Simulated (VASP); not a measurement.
An input for the unnamed code (written as the equivalent of a VASP run, and not itself run):

Unnamed-code input:
```yaml
crystal:
  lattice:
    - [1.6004587, -2.7720758, 0.0000000]
    - [1.6004587, 2.7720758, 0.0000000]
    - [0.0000000, 0.0000000, 5.0587135]
  atoms:
    - { symbol: Hf, position: [0.3288237, 0.6711763, 0.2500000] }
    - { symbol: Hf, position: [0.6666670, 0.3333330, 0.7500000] }
kpoints:
  mp_grid: { grid: [12, 12, 8] }
hamiltonian:
  xc: pbe
  pseudopotentials: { kind: paw }
scf:
  occupations: { method: methfessel_paxton, width: 0.1 }
  max_iter: 100
output: { forces: true, stress: true, eigenvalues: true }
```

Translate this input to VASP (INCAR, KPOINTS, POSCAR, choice of POTCAR).

Several could match; the one computed here: 
KPOINTS:
```
Automatic mesh
0
Gamma
12 12 8
0 0 0
```

### INCAR
```
SYSTEM = Hf
PREC = Accurate; ENCUT = 480; LREAL = F
LASPH = T
EDIFF = 1E-7; NELM = 100; ALGO = Normal
LMAXMIX = 6
ISMEAR = 1; SIGMA = 0.1
GGA = PE
ISIF = 2
LWAVE = F; LCHARG = F
```

POSCAR:
```
Hf
3.2009170
  0.5000000656  -0.8660255054   0.0000000000
  0.5000000656   0.8660255054   0.0000000000
  0.0000000000   0.0000000000   1.5803950908
Hf
2
Cart
  0.5000000656   0.2964860078   0.3950987727
  0.5000000656  -0.2886757458   1.1852963181
```

POTCAR, in this order: Hf_pv (PBE.64 set). Program: vasp_std.

Limits of the translation: each code has its own PAW files, so the cut-off isn't converted (ENCUT is set for VASP's; basis.ecutwfc is left out, and the unnamed code then takes the one that its files recommend); the unnamed code stops its SCF on the density residual and VASP on the energy change (EDIFF).

The compound is Hf in the hcp structure. This cell was strained or had an atom moved on purpose.
